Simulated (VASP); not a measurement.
These are LDA (Ceperley-Alder, Perdew-Zunger), VASP's LDA PAW potentials (set 64) (plane waves; VASP) values and carry that method's errors.

The input files of a VASP run:

### POSCAR
```
BeCl2
1
   -2.5254787459     4.7098538314     2.5652700754
    2.5254787459    -4.7098538314     2.5652700754
    2.5254787459     4.7098538314    -2.5652700754
Be Cl
2 4
Direct
  0.2500000000   0.2500000000   0.0000000000
  0.7500000000   0.7500000000   0.0000000000
  0.6157257622   0.2844644742   0.9001902364
  0.3842742378   0.7155355258   0.0998097636
  0.8842742378   0.7844644742   0.6687387120
  0.1157257622   0.2155355258   0.3312612880
```

### INCAR
```
SYSTEM = BeCl2
PREC = Accurate
ENCUT = 400
EDIFF = 1E-7
NELM = 100
ALGO = Normal
LREAL = .FALSE.
LASPH = .TRUE.
ISMEAR = 0
SIGMA = 0.05
LWAVE = .FALSE.
LCHARG = .FALSE.
LORBIT = 11
ICHARG = 11
```

KPOINTS:
```
k-points along high-symmetry lines
8
Line-mode
Reciprocal
  0.000000   0.000000   0.000000 ! GAMMA
  0.500000  -0.500000   0.500000 ! X

  0.500000  -0.500000   0.500000 ! X
  0.321208  -0.321208   0.678792 ! F_0

 -0.321208   0.321208   0.321208 ! SIGMA_0
  0.000000   0.000000   0.000000 ! GAMMA

  0.000000   0.000000   0.000000 ! GAMMA
  0.318830   0.318830  -0.318830 ! LAMBDA_0

  0.681170  -0.318830   0.318830 ! G_0
  0.500000  -0.500000   0.500000 ! X

  0.000000   0.000000   0.000000 ! GAMMA
  0.000000   0.500000   0.000000 ! R

  0.000000   0.500000   0.000000 ! R
  0.250000   0.250000   0.250000 ! W

  0.250000   0.250000   0.250000 ! W
  0.500000   0.000000   0.000000 ! S

  0.500000   0.000000   0.000000 ! S
  0.000000   0.000000   0.000000 ! GAMMA

  0.000000   0.000000   0.000000 ! GAMMA
  0.000000   0.000000   0.500000 ! T

  0.000000   0.000000   0.500000 ! T
  0.250000   0.250000   0.250000 ! W
```

POTCAR, in this order: Be Cl (LDA.64 set). Program: vasp_std. Read from the step before: CHGCAR.

The resulting files:

**OUTCAR**
```
 ion  position               nearest neighbor table
   1  0.250  0.250  0.000-   3 2.00   4 2.00   6 2.00   5 2.00
   2  0.750  0.750  0.000-   3 2.00   4 2.00   5 2.00   6 2.00
   3  0.616  0.284  0.900-   1 2.00   2 2.00
   4  0.384  0.716  0.100-   1 2.00   2 2.00
   5  0.884  0.784  0.669-   2 2.00   1 2.00
   6  0.116  0.216  0.331-   1 2.00   2 2.00
  LATTYP: Found a body centered orthorhombic cell.
 ALAT       =     5.0509574918
 B/A-ratio  =     1.0157559550
 C/A-ratio  =     1.8649350501
 Subroutine PRICEL returns:
 Original cell was already a primitive cell.
 Subroutine GETGRP returns: Found  8 space group operations
The static configuration has the point symmetry C_2h.
 The point group associated with its full space group is D_2h.
The dynamic configuration has the point symmetry C_2h.
 Subroutine INISYM returns: Found  8 space group operations
   k-points           NKPTS =     88   k-points in BZ     NKDIM =     88   number of bands    NBANDS=     20
   number of dos      NEDOS =    301   number of ions     NIONS =      6
   total plane-waves  NPLWV =  64000
   dimension x,y,z NGX =    40 NGY =   40 NGZ =   40
   dimension x,y,z NGXF=    80 NGYF=   80 NGZF=   80
   ions per type =               2   4
   PREC   = accura    normal or accurate (medium, high low for compatibility)
   ISTART =      0    job   : 0-new  1-cont  2-samecut
   ICHARG =     11    charge: 1-file 2-atom 10-const
   ISPIN  =      1    spin polarized calculation?
   LNONCOLLINEAR =      F non collinear calculations
   LSORBIT =      F    spin-orbit coupling
   INIWAV =      1    electr: 0-lowe 1-rand  2-diag
   ENCUT  =  400.0 eV  29.40 Ry    5.42 a.u.   9.67  9.67  9.67*2*pi/ulx,y,z
   NELM   =    100;   NELMIN=  2; NELMDL= -5     # of ELM steps
   EDIFF  = 0.1E-06   stopping-criterion for ELM
   LREAL  =      F    real-space projection
   NLSPLINE    = F    spline interpolate recip. space projectors
   LMAXMIX     =    2 max onsite mixed and CHGCAR
   VOSKOWN=      0    Vosko Wilk Nusair interpolation
   EDIFFG = 0.1E-05   stopping-criterion for IOM
   NSW    =      0    number of steps for IOM
...
```

### OSZICAR
```
       N       E                     dE             d eps       ncg     rms          rms(c)
DAV:   1     0.174206641980E+03    0.17421E+03   -0.12168E+04  3520   0.111E+03
DAV:   2    -0.133152707635E+02   -0.18752E+03   -0.18049E+03  5156   0.220E+02
DAV:   3    -0.256944935124E+02   -0.12379E+02   -0.12341E+02  4216   0.677E+01
DAV:   4    -0.258911592194E+02   -0.19667E+00   -0.19641E+00  4308   0.100E+01
DAV:   5    -0.258959525926E+02   -0.47934E-02   -0.47917E-02  4120   0.155E+00
DAV:   6    -0.258961351681E+02   -0.18258E-03   -0.18255E-03  4552   0.284E-01
DAV:   7    -0.258961407275E+02   -0.55593E-05   -0.55590E-05  4116   0.459E-02
DAV:   8    -0.258961410104E+02   -0.28291E-06   -0.28290E-06  4044   0.901E-03
DAV:   9    -0.258961410218E+02   -0.11435E-07   -0.11403E-07  2964   0.173E-03
   1 F= -.25896141E+02 E0= -.25896141E+02  d E =-.884478E-14
```

### OUTCAR
```
 val. band max:       -0.0357675458   @ k =  -0.2753   0.2753   0.2753

 cond. band min:       5.9877977428   @ k =   0.0000   0.0000   0.0000



 k-point     1 :       0.0000    0.0000    0.0000
  band No.  band energies     occupation
      1     -14.5176      2.00000
      2     -13.4486      2.00000
      3     -13.1837      2.00000
      4     -13.1171      2.00000
      5      -4.0934      2.00000
      6      -3.7726      2.00000
      7      -3.6712      2.00000
      8      -2.8352      2.00000
      9      -2.3780      2.00000
     10      -2.2207      2.00000
     11      -2.0630      2.00000
     12      -1.9084      2.00000
     13      -0.6534      2.00000
     14      -0.5842      2.00000
     15      -0.2422      2.00000
     16      -0.2206      2.00000
     17       5.9878      0.00000
     18       6.3497      0.00000
     19       8.0142      0.00000
     20       8.0548      0.00000

 k-point     2 :       0.0714   -0.0714    0.0714
  band No.  band energies     occupation
      1     -14.5075      2.00000
      2     -13.4504      2.00000
      3     -13.1837      2.00000
      4     -13.1315      2.00000
      5      -4.0792      2.00000
      6      -3.8036      2.00000
      7      -3.6576      2.00000
      8      -2.7943      2.00000
      9      -2.3680      2.00000
     10      -2.2353      2.00000
     11      -2.0448      2.00000
     12      -1.8770      2.00000
     13      -0.6681      2.00000
     14      -0.5791      2.00000
     15      -0.2782      2.00000
     16      -0.2601      2.00000
     17       6.0401      0.00000
     18       6.4347      0.00000
     19       7.8663      0.00000
     20       8.0606      0.00000

 k-point     3 :       0.1429   -0.1429    0.1429
  band No.  band energies     occupation
      1     -14.4779      2.00000
      2     -13.4553      2.00000
      3     -13.1838      2.00000
      4     -13.1728      2.00000
      5      -4.0394      2.00000
      6      -3.8799      2.00000
...
```

The density is held fixed in this step, so its total energy and stress have no physical meaning.

The structure comes from a computed database's BeCl2 entry (Ibam), a phase known from measurement. It was relaxed first, which changed the volume by -13 %.
